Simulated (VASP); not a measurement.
These are PBE GGA, VASP's PBE PAW potentials (set 64) (plane waves; VASP) values and carry that method's errors.

Input for VASP

POSCAR:
```
TiN
1
    0.0000000000     2.1246981812     2.1246981812
    2.1246981812     0.0000000000     2.1246981812
    2.1246981812     2.1246981812     0.0000000000
Ti N
1 1
Direct
  0.0000000000   0.0000000000   0.0000000000
  0.5000000000   0.5000000000   0.5000000000
```

### KPOINTS
```
Regular mesh
0
G
13 13 13
0 0 0
```

INCAR:
```
NELM=100   # most electronic steps
ISMEAR=1
ALGO=Normal
PREC=Accurate
ISIF=3   # ions, shape and volume
SIGMA=0.1   # width (eV)
LMAXMIX=4   # l cut-off of mixed one-centre charges
EDIFF=1E-6   # SCF stop (eV)
LCHARG=.FALSE.
GGA=PE   # PBE
LWAVE=.FALSE.
NSW=60   # most ionic steps
EDIFFG=-0.01
ENCUT=520
LREAL=.FALSE.   # projection in real space or not
SYSTEM=TiN
IBRION=2
LASPH=.TRUE.
```

POTCAR, in this order: Ti_sv N (PBE.64 set). Program: vasp_std.

The resulting files:

**OSZICAR**
```
       N       E                     dE             d eps       ncg     rms          rms(c)
DAV:   1     0.141450761896E+03    0.14145E+03   -0.89992E+03  2016   0.168E+03
DAV:   2    -0.119141591135E+02   -0.15336E+03   -0.14639E+03  2116   0.418E+02
DAV:   3    -0.242034046291E+02   -0.12289E+02   -0.11994E+02  2512   0.116E+02
DAV:   4    -0.247998956229E+02   -0.59649E+00   -0.59603E+00  2756   0.245E+01
DAV:   5    -0.248169010462E+02   -0.17005E-01   -0.17004E-01  2652   0.368E+00    0.183E+01
DAV:   6    -0.199639317107E+02    0.48530E+01   -0.31911E+01  2464   0.712E+01    0.668E+00
DAV:   7    -0.196709053201E+02    0.29303E+00   -0.34636E+00  2372   0.237E+01    0.481E+00
DAV:   8    -0.197280183603E+02   -0.57113E-01   -0.10285E+00  2212   0.147E+01    0.339E+00
DAV:   9    -0.196441071539E+02    0.83911E-01   -0.22079E-01  2208   0.722E+00    0.112E+00
DAV:  10    -0.196396873021E+02    0.44199E-02   -0.71748E-02  2192   0.396E+00    0.510E-01
DAV:  11    -0.196383469910E+02    0.13403E-02   -0.68343E-03  2336   0.112E+00    0.144E-01
DAV:  12    -0.196382468406E+02    0.10015E-03   -0.11484E-03  2696   0.539E-01    0.441E-02
DAV:  13    -0.196382324773E+02    0.14363E-04   -0.18479E-04  2592   0.199E-01    0.147E-02
DAV:  14    -0.196382316571E+02    0.82022E-06   -0.79840E-06  2360   0.382E-02
   1 F= -.19638232E+02 E0= -.19638000E+02  d E =-.196382E+02
```

File OUTCAR:
```
------------------------ aborting loop because EDIFF is reached ----------------------------------------
  FORCE on cell =-STRESS in cart. coord.  units (eV):
  Direction    XX          YY          ZZ          XY          YZ          ZX
  --------------------------------------------------------------------------------------
  Total       -0.0191388     -0.0191388     -0.0191388      0.0000000      0.0000000      0.0000000
  in kB       -1.5984678     -1.5984678     -1.5984678      0.0000000      0.0000000      0.0000000
  external PRESSURE =      -1.5984678 kB  Pullay stress =       0.0000000 kB
  volume of cell :       19.18
      direct lattice vectors                 reciprocal lattice vectors
     0.000000000  2.124698181  2.124698181    -0.235327542  0.235327542  0.235327542
     2.124698181  0.000000000  2.124698181     0.235327542 -0.235327542  0.235327542
     2.124698181  2.124698181  0.000000000     0.235327542  0.235327542 -0.235327542
 POSITION                                       TOTAL-FORCE (eV/Angst)
 -----------------------------------------------------------------------------------
      0.00000      0.00000      0.00000        -0.000000     -0.000000     -0.000000
      2.12470      2.12470      2.12470         0.000000      0.000000      0.000000
 -----------------------------------------------------------------------------------
    total drift:                                0.000000     -0.000000     -0.000000
  FREE ENERGIE OF THE ION-ELECTRON SYSTEM (eV)
  ---------------------------------------------------
  free  energy   TOTEN  =       -19.6382316571 eV

  energy  without entropy=      -19.6375364266  energy(sigma->0) =      -19.63799991

 reached required accuracy - stopping structural energy minimisation
```
(Selected blocks of OUTCAR.)

**OUTCAR**
```
 val. band max:       11.3138127097   @ k =  -0.1538   0.2308   0.0769

 cond. band min:      11.4265054762   @ k =  -0.1538   0.1538   0.0000


 Fermi energy:        11.4248259176

 k-point     1 :       0.0000    0.0000    0.0000
  band No.  band energies     occupation
      1     -46.5009      2.00000
      2     -22.4845      2.00000
      3     -22.4845      2.00000
      4     -22.4845      2.00000
      5      -5.6945      2.00000
      6       9.3369      2.00000
      7       9.3369      2.00000
      8       9.3369      2.00000
      9      10.7669      2.00000
     10      10.7669      2.00000
     11      10.7669      2.00000
     12      11.9492     -0.00000

 k-point     2 :       0.0769    0.0000    0.0000
  band No.  band energies     occupation
      1     -46.4956      2.00000
      2     -22.5223      2.00000
      3     -22.4876      2.00000
      4     -22.4876      2.00000
      5      -5.5805      2.00000
      6       8.7037      2.00000
      7       8.8688      2.00000
      8       8.8688      2.00000
      9      10.9292      2.00000
     10      10.9292      2.00000
     11      11.0773      2.00001
     12      12.4459     -0.00000

 k-point     3 :       0.1538    0.0000    0.0000
  band No.  band energies     occupation
      1     -46.4807      2.00000
      2     -22.6260      2.00000
      3     -22.4964      2.00000
      4     -22.4964      2.00000
      5      -5.2554      2.00000
      6       7.4906      2.00000
      7       8.0377      2.00000
      8       8.0377      2.00000
      9      11.2625      2.04402
     10      11.2625      2.04402
     11      11.5100     -0.00425
     12      13.4890      0.00000

 k-point     4 :       0.2308    0.0000    0.0000
  band No.  band energies     occupation
      1     -46.4596      2.00000
      2     -22.7693      2.00000
      3     -22.5087      2.00000
      4     -22.5087      2.00000
      5      -4.7673      2.00000
      6       6.1726      2.00000
...
```

The structure was generated: TiN was put into the rock salt type (Fm-3m), which need not be its known phase. It was relaxed first, which changed the volume by -38 %. The start is the result of an earlier pass. The electron count is odd and the run is not spin-polarised, which forces a metal.
